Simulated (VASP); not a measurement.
OSZICAR of a VASP run on BeO (wurtzite):

### OSZICAR
```
...
 Linear response to external field (no local field effect), progress :
  Direction:   3
       N       E                     dE             d eps       ncg     rms          rms(c)
RMM:   1    -0.169819129389E+00   -0.16982E+00   -0.42005E-01  1585   0.260E+00
RMM:   2    -0.169862107677E+00   -0.42978E-04   -0.27975E-03  1456   0.350E-01
RMM:   3    -0.169899624206E+00   -0.37517E-04   -0.47157E-05  1520   0.385E-02
RMM:   4    -0.169901017597E+00   -0.13934E-05   -0.21687E-06  1537   0.568E-03
RMM:   5    -0.169901045090E+00   -0.27493E-07   -0.92131E-08  1266   0.845E-04
RMM:   6    -0.169901045146E+00   -0.56559E-10   -0.15750E-08  1039   0.170E-04
 Linear response to external field, progress :
  Direction:   1
       N       E                     dE             d eps       ncg     rms          rms(c)
RMM:   1    -0.165051441150E+00   -0.16505E+00   -0.38876E-01  5156   0.263E+00
RMM:   2    -0.165127305375E+00   -0.75864E-04   -0.24425E-03  4691   0.357E-01    0.646E-01
RMM:   3    -0.164331357330E+00    0.79595E-03   -0.21079E-03  4815   0.409E-01    0.396E-01
RMM:   4    -0.175648627978E+00   -0.11317E-01   -0.36693E-03  4964   0.562E-01    0.480E-02
RMM:   5    -0.177029109871E+00   -0.13805E-02   -0.46148E-05  4818   0.684E-02    0.698E-03
RMM:   6    -0.177115435020E+00   -0.86325E-04   -0.21721E-06  5138   0.136E-02    0.276E-03
RMM:   7    -0.177198652562E+00   -0.83218E-04   -0.11028E-06  5061   0.637E-03    0.359E-04
RMM:   8    -0.177199377326E+00   -0.72476E-06   -0.13824E-08  4987   0.654E-04    0.116E-04
RMM:   9    -0.177199331757E+00    0.45569E-07    0.26305E-07  4729   0.334E-04    0.330E-05
RMM:  10    -0.177199172786E+00    0.15897E-06    0.11954E-07  3580   0.856E-05    0.291E-06
 Linear response to external field, progress :
  Direction:   2
       N       E                     dE             d eps       ncg     rms          rms(c)
RMM:   1    -0.165121142670E+00   -0.16512E+00   -0.38945E-01  5247   0.261E+00
RMM:   2    -0.165127127419E+00   -0.59847E-05   -0.24708E-03  4677   0.353E-01    0.646E-01
RMM:   3    -0.164324593094E+00    0.80253E-03   -0.21118E-03  4813   0.409E-01    0.396E-01
RMM:   4    -0.175652371060E+00   -0.11328E-01   -0.36635E-03  5001   0.562E-01    0.480E-02
RMM:   5    -0.177022320898E+00   -0.13699E-02   -0.49572E-05  4829   0.685E-02    0.697E-03
RMM:   6    -0.177116799983E+00   -0.94479E-04   -0.64029E-06  5132   0.137E-02    0.279E-03
RMM:   7    -0.177192755082E+00   -0.75955E-04   -0.57804E-06  5059   0.586E-03    0.192E-04
RMM:   8    -0.177199461090E+00   -0.67060E-05   -0.17747E-06  5171   0.624E-04    0.873E-05
RMM:   9    -0.177199505113E+00   -0.44023E-07   -0.22482E-07  4681   0.258E-04    0.173E-05
RMM:  10    -0.177199317246E+00    0.18787E-06   -0.63978E-08  3468   0.712E-05    0.345E-06
 Linear response to external field, progress :
  Direction:   3
       N       E                     dE             d eps       ncg     rms          rms(c)
RMM:   1    -0.169819129389E+00   -0.16982E+00   -0.42005E-01  1585   0.260E+00
RMM:   2    -0.169862107677E+00   -0.42978E-04   -0.27975E-03  1456   0.350E-01    0.653E-01
RMM:   3    -0.169268741088E+00    0.59337E-03   -0.19577E-03  1453   0.399E-01    0.400E-01
RMM:   4    -0.180755902572E+00   -0.11487E-01   -0.34376E-03  1498   0.553E-01    0.463E-02
RMM:   5    -0.182034368969E+00   -0.12785E-02   -0.45517E-05  1447   0.652E-02    0.810E-03
RMM:   6    -0.182150506812E+00   -0.11614E-03   -0.25109E-06  1534   0.163E-02    0.288E-03
RMM:   7    -0.182211899490E+00   -0.61393E-04   -0.28688E-07  1551   0.511E-03    0.101E-03
RMM:   8    -0.182237907368E+00   -0.26008E-04   -0.35582E-08  1553   0.197E-03    0.107E-04
RMM:   9    -0.182239336881E+00   -0.14295E-05    0.12866E-09  1421   0.290E-04    0.559E-05
RMM:  10    -0.182238208083E+00    0.11288E-05   -0.97900E-10   997   0.792E-05    0.724E-06
 Linear response DOF=           4
 Linear response progress:
  Degree of freedom:   1/  4
       N       E                     dE             d eps       ncg     rms          rms(c)
RMM:   1    -0.868136690318E-02   -0.86814E-02   -0.46265E-04 11237   0.113E+00
RMM:   2    -0.751172892689E-02    0.11696E-02   -0.81374E-04  8652   0.225E-01    0.819E-02
RMM:   3    -0.743141243119E-02    0.80316E-04   -0.96439E-05  8742   0.779E-02    0.458E-02
RMM:   4    -0.750624799817E-02   -0.74836E-04   -0.86008E-05  8318   0.860E-02    0.654E-03
RMM:   5    -0.751830510504E-02   -0.12057E-04   -0.41172E-06  8906   0.127E-02    0.691E-04
RMM:   6    -0.751831218642E-02   -0.70814E-08    0.17793E-06  8542   0.175E-03    0.343E-04
RMM:   7    -0.751759560537E-02    0.71658E-06   -0.17342E-07  8954   0.868E-04    0.464E-05
RMM:   8    -0.751765496849E-02   -0.59363E-07   -0.26216E-07  9690   0.144E-04    0.202E-05
RMM:   9    -0.751757186558E-02    0.83103E-07    0.37421E-08 10484   0.556E-05    0.291E-06
RMM:  10    -0.751757647219E-02   -0.46066E-08    0.59619E-08 11245   0.327E-05    0.106E-06
 Linear response progress:
  Degree of freedom:   2/  4
       N       E                     dE             d eps       ncg     rms          rms(c)
RMM:   1    -0.245859155320E-01   -0.24586E-01   -0.57030E-02  3522   0.168E+00
RMM:   2    -0.112357574314E-01    0.13350E-01   -0.39632E-03  2087   0.453E-01    0.881E-02
RMM:   3    -0.108826175356E-01    0.35314E-03   -0.27926E-04  2162   0.116E-01    0.471E-02
RMM:   4    -0.108367426359E-01    0.45875E-04   -0.28514E-04  2117   0.909E-02    0.125E-02
RMM:   5    -0.108265436903E-01    0.10199E-04   -0.61794E-05  2178   0.252E-02    0.452E-03
RMM:   6    -0.108150532572E-01    0.11490E-04    0.10462E-05  2119   0.127E-02    0.122E-03
RMM:   7    -0.108166152341E-01   -0.15620E-05   -0.60029E-06  2189   0.284E-03    0.585E-04
RMM:   8    -0.108158745650E-01    0.74067E-06    0.15675E-06  2121   0.137E-03    0.834E-05
RMM:   9    -0.108160010230E-01   -0.12646E-06    0.17653E-07  2278   0.313E-04    0.579E-05
RMM:  10    -0.108161076090E-01   -0.10659E-06   -0.59753E-08  2370   0.161E-04    0.796E-06
RMM:  11    -0.108160663565E-01    0.41252E-07   -0.13587E-07  2488   0.775E-05    0.463E-06
RMM:  12    -0.108160759242E-01   -0.95677E-08    0.42268E-07  2554   0.666E-05    0.634E-07
RMM:  13    -0.108160739744E-01    0.19498E-08    0.22070E-07  2142   0.615E-05    0.298E-07
RMM:  14    -0.108160747588E-01   -0.78434E-09    0.16578E-07  2005   0.602E-05    0.103E-07
RMM:  15    -0.108160762474E-01   -0.14887E-08    0.11053E-07  1957   0.604E-05    0.659E-08
 Linear response progress:
  Degree of freedom:   3/  4
       N       E                     dE             d eps       ncg     rms          rms(c)
RMM:   1    -0.357676325367E+00   -0.35768E+00    0.35054E-01  9258   0.512E+00
RMM:   2    -0.352481518110E+00    0.51948E-02   -0.61156E-03  8163   0.665E-01    0.166E-01
RMM:   3    -0.354331226745E+00   -0.18497E-02   -0.68792E-04  7609   0.223E-01    0.894E-02
RMM:   4    -0.357045949346E+00   -0.27147E-02   -0.60426E-04  7480   0.215E-01    0.226E-02
RMM:   5    -0.357175640868E+00   -0.12969E-03   -0.36939E-05  8530   0.377E-02    0.125E-03
RMM:   6    -0.357165221332E+00    0.10420E-04   -0.19578E-05  9187   0.551E-03    0.723E-04
RMM:   7    -0.357156883356E+00    0.83380E-05    0.13343E-08  8998   0.161E-03    0.180E-04
RMM:   8    -0.357160019967E+00   -0.31366E-05   -0.14790E-06  8327   0.421E-04    0.256E-05
RMM:   9    -0.357160135653E+00   -0.11569E-06    0.44342E-07 10191   0.142E-04    0.643E-06
RMM:  10    -0.357160099785E+00    0.35868E-07    0.40846E-08 11887   0.706E-05    0.293E-06
RMM:  11    -0.357160094400E+00    0.53846E-08    0.17398E-08 12045   0.650E-05    0.330E-07
 Linear response progress:
  Degree of freedom:   4/  4
       N       E                     dE             d eps       ncg     rms          rms(c)
RMM:   1    -0.388534114188E+00   -0.38853E+00    0.38495E-01  2250   0.509E+00
RMM:   2    -0.382714986909E+00    0.58191E-02   -0.63873E-03  2061   0.658E-01    0.170E-01
RMM:   3    -0.383830052381E+00   -0.11151E-02   -0.15240E-03  1886   0.297E-01    0.847E-02
RMM:   4    -0.385766016330E+00   -0.19360E-02   -0.13195E-03  2013   0.246E-01    0.222E-02
RMM:   5    -0.385788110178E+00   -0.22094E-04   -0.43519E-05  2114   0.507E-02    0.942E-03
RMM:   6    -0.385972879954E+00   -0.18477E-03   -0.21318E-06  1999   0.165E-02    0.238E-03
RMM:   7    -0.385951331896E+00    0.21548E-04   -0.13858E-06  2110   0.578E-03    0.709E-04
RMM:   8    -0.385954600234E+00   -0.32683E-05   -0.26767E-07  2192   0.192E-03    0.222E-04
RMM:   9    -0.385955459159E+00   -0.85893E-06    0.26678E-09  2196   0.649E-04    0.106E-04
RMM:  10    -0.385954985313E+00    0.47385E-06   -0.74720E-08  2233   0.404E-04    0.803E-05
RMM:  11    -0.385955118001E+00   -0.13269E-06    0.30675E-08  2294   0.189E-04    0.618E-06
RMM:  12    -0.385955124015E+00   -0.60139E-08   -0.69356E-09  2482   0.564E-05    0.441E-06
 Linear response finished
```

**Question.** Which electronic solver shows in the log?

**Answer.** The lines are labelled RMM, but they belong to the linear-response part, so they don't tell the ALGO of the ground-state run. The INCAR had ALGO = Normal, which is blocked Davidson for the ground state.

**Question.** Did the linear response finish, and is the last E the crystal's total energy?

**Answer.** It finished, and each block shown stopped well before the limit of NELM = 100 steps. The E column here holds response energies, not the crystal's total energy. EDIFF was 1E-8, though the last dE of some blocks is larger than that (PBE GGA, plane waves, VASP's PBE PAW potentials (set 64)).

The compound is BeO in the wurtzite structure. It was relaxed first.
